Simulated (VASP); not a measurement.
VASP runs on ZnCu2SnSe4 (space group I-4) share one base input (PBE GGA, plane waves, VASP's PBE PAW potentials (set 64)) and change the settings named in each case.

### KPOINTS
```
K-points
0
gamma
  4 4 4
0 0 0
```

### POSCAR
```
ZnCu2SnSe4
1
   -2.9289200000     2.9289200000     5.8259270000
    2.9289200000    -2.9289200000     5.8259270000
    2.9289200000     2.9289200000    -5.8259270000
Zn Cu Sn Se
1 2 1 4
Direct
  0.7500000000   0.2500000000   0.5000000000
  0.2500000000   0.7500000000   0.5000000000
  0.0000000000   0.0000000000   0.0000000000
  0.5000000000   0.5000000000   0.0000000000
  0.6297500000   0.6365300000   0.5262400000
  0.3634700000   0.8897100000   0.9932200000
  0.1102900000   0.1035100000   0.4737600000
  0.8964900000   0.3702500000   0.0067800000
```

INCAR:
```
! general
SYSTEM  = ZnCu2SnSe4
PREC    = Accurate
ENCUT   = 300
LREAL   = .FALSE.
LASPH   = .TRUE.

! electronic loop
EDIFF   = 1E-6
NELM    = 100
ALGO    = Normal
LMAXMIX = 4

! smearing
ISMEAR  = 1
SIGMA   = 0.272

! functional
GGA     = PE

! ions
ISIF    = 2

! output
LWAVE   = .FALSE.
LCHARG  = .FALSE.
```

POTCAR, in this order: Zn Cu Sn_d Se (PBE.64 set). Program: vasp_std.

```
change                                                                                        E(σ→0) (eV/atom)  pressure (GPa)  largest force (eV/Å)  −TS (eV)
--------------------------------------------------------------------------------------------  ----------------  --------------  --------------------  --------
base run                                                                                               -3.6916           -2.45                 0.065    0.0227
SIGMA = 0.03, KPOINTS 5×5×5 Γ-centred mesh                                                             -3.6921           -2.41                 0.062    0.0000
LDAU = .TRUE., LDAUJ = 0 0 0 0, LDAUL = 2 -1 -1 -1, LDAUTYPE = 2, LDAUU = 7.0 0 0 0                    -3.6214           -2.79                 0.056    0.0242
ENCUT = 120                                                                                            33.2590        -1170.63                 0.790    0.0108
KPOINTS 3×3×3 Γ-centred mesh shifted by (0.5, 0.5, 0.5)                                                -3.6926           -2.47                 0.063    0.0233
GGA_COMPAT = .FALSE., LNONCOLLINEAR = .TRUE., starting Cu moments along +x, program vasp_ncl           -3.6916           -2.44                 0.065    0.0227
ISYM = 0                                                                                               -3.6916           -2.42                 0.065    0.0227
SIGMA = 0.8                                                                                            -3.6875               …                     …         …
KPOINTS 8×8×8 Γ-centred mesh                                                                           -3.6924           -2.44                 0.065    0.0253
```

Complete the blanks.

- SIGMA = 0.8, pressure (GPa): -2.65
- SIGMA = 0.8, largest force (eV/Å): 0.142
- SIGMA = 0.8, −TS (eV): 0.3651

The base run is not spin-polarised. At ENCUT = 120 the plane-wave basis is far too small for the d shells, so that row's energy, pressure and force are artefacts. Energies of different potentials or functionals have different zeros.  Unless said otherwise, spin-orbit coupling is left out, though it shifts the bands of the heavy elements here.

Left out are runs that ran out of time, are held back, or changed the cell or the kind of run, fixed moments of cells without a moment, rows past the twelfth, gaps on odd meshes, pressures of charged cells and columns that move by less than the noise.

The structure comes from a computed database's ZnCu2SnSe4 entry. The cell was not relaxed at this level, forces remain on its atoms, its lattice was scaled by up to 2.5 %.
